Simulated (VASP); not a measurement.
OSZICAR of a VASP run on Ga2In6As8 (ordered alloy cell):

### OSZICAR
```
       N       E                     dE             d eps       ncg     rms          rms(c)
DAV:   1     0.140260542930E+04    0.14026E+04   -0.52953E+04  1392   0.164E+03
DAV:   2     0.191250385058E+03   -0.12114E+04   -0.11787E+04  1416   0.479E+02
DAV:   3    -0.438455148983E+02   -0.23510E+03   -0.22260E+03  1550   0.210E+02
DAV:   4    -0.635404154168E+02   -0.19695E+02   -0.19363E+02  1680   0.578E+01
DAV:   5    -0.644539443084E+02   -0.91353E+00   -0.90745E+00  1984   0.129E+01    0.123E+01
DAV:   6    -0.627408355891E+02    0.17131E+01   -0.37008E+00  1888   0.138E+01    0.601E+00
DAV:   7    -0.626216678671E+02    0.11917E+00   -0.17637E+00  1984   0.432E+00    0.184E+00
DAV:   8    -0.626303513458E+02   -0.86835E-02   -0.29792E-01  1808   0.381E+00    0.790E-01
DAV:   9    -0.626264902102E+02    0.38611E-02   -0.31372E-02  1808   0.158E+00    0.522E-01
DAV:  10    -0.626293648166E+02   -0.28746E-02   -0.80215E-03  1896   0.328E-01    0.190E-01
DAV:  11    -0.626296593933E+02   -0.29458E-03   -0.76052E-04  1992   0.105E-01    0.608E-02
DAV:  12    -0.626296647431E+02   -0.53498E-05   -0.80118E-05  1704   0.406E-02    0.128E-02
DAV:  13    -0.626296664769E+02   -0.17338E-05   -0.12887E-05  1664   0.135E-02    0.229E-02
DAV:  14    -0.626296675984E+02   -0.11215E-05   -0.31886E-06  1112   0.750E-03    0.242E-03
DAV:  15    -0.626296685927E+02   -0.99429E-06   -0.39764E-07   840   0.519E-03
   1 F= -.62629669E+02 E0= -.62629066E+02  d E =-.120519E-02
```

Task: Which electronic solver shows in the log?

Result: It is blocked Davidson (ALGO = Normal, or the opening steps of other solvers). The INCAR had ALGO = Normal.

Task: Can the final energy be trusted as converged?

Result: Self-consistency was reached. It stopped with EDIFF = 1E-6, NELM = 100 (PBE GGA, plane waves, VASP's PBE PAW potentials (set 64)).
